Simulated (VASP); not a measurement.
Level of theory: PBEsol GGA, VASP's PBE PAW potentials (set 64) (plane waves; VASP).

The input files of a VASP run:

**POSCAR**
```
SiGe
1
    3.9386409557     0.0000000000     0.0000000000
   -1.9693204778     3.4109627197     0.0000000000
   -0.0000000000     0.0000000000     9.9218746893
Si Ge
2 2
Direct
  0.3333330000   0.6666670000   0.2500000000
  0.6666670000   0.3333330000   0.7500000000
  0.6666670000   0.3333330000   0.2500000000
  0.3333330000   0.6666670000   0.7500000000
```

**INCAR**
```
! general
SYSTEM   =  SiGe
PREC     =  Accurate
ENCUT    =  400
LREAL    =  F
LASPH    =  T

! electronic loop
EDIFF    =  1E-6
NELM     =  100
ALGO     =  Normal
LMAXMIX  =  4

! smearing
ISMEAR   =  0
SIGMA    =  0.05

! functional
GGA      =  PS

! ions
IBRION   =  2
NSW      =  60
ISIF     =  3
EDIFFG   =  -0.02

! output
LWAVE    =  F
LCHARG   =  F
```

### KPOINTS
```
Automatic
0
G
  6 6 2
```

POTCAR, in this order: Si Ge_d (PBE.64 set). Program: vasp_std.

Energy and stress use the plane-wave basis of the starting cell.

Question: Estimate the energy per atom (σ→0), volume per atom, band gap (on the k-mesh).

Answer: 
```json
{
 "energy per atom (σ→0)": "-4.631 eV/atom",
 "band gap (on the k-mesh)": "0.02 eV",
 "volume_per_atom": "30.39 Å³/atom"
}
```

### OSZICAR
```
...
DAV:   2    -0.185347000715E+02    0.24116E-01   -0.51619E-02   806   0.393E+00    0.568E-01
DAV:   3    -0.185266790422E+02    0.80210E-02   -0.10844E-02   818   0.150E+00    0.147E-01
DAV:   4    -0.185261852972E+02    0.49374E-03   -0.83344E-04   694   0.309E-01    0.813E-02
DAV:   5    -0.185260837913E+02    0.10151E-03   -0.17716E-04   730   0.181E-01    0.231E-02
DAV:   6    -0.185260877408E+02   -0.39494E-05   -0.23609E-05   736   0.748E-02    0.456E-03
DAV:   7    -0.185260841579E+02    0.35829E-05   -0.87249E-06   604   0.546E-02    0.126E-03
DAV:   8    -0.185260842078E+02   -0.49872E-07   -0.18068E-07   356   0.461E-03
  11 F= -.18526084E+02 E0= -.18524568E+02  d E =-.284662E-02
```

The structure was generated: SiGe was put into the layered h-BN type type (P6_3/mmc), which need not be its known phase. This run relaxes it. Symmetry was kept, so distortions that lower it aren't found. The start is the result of an earlier pass.
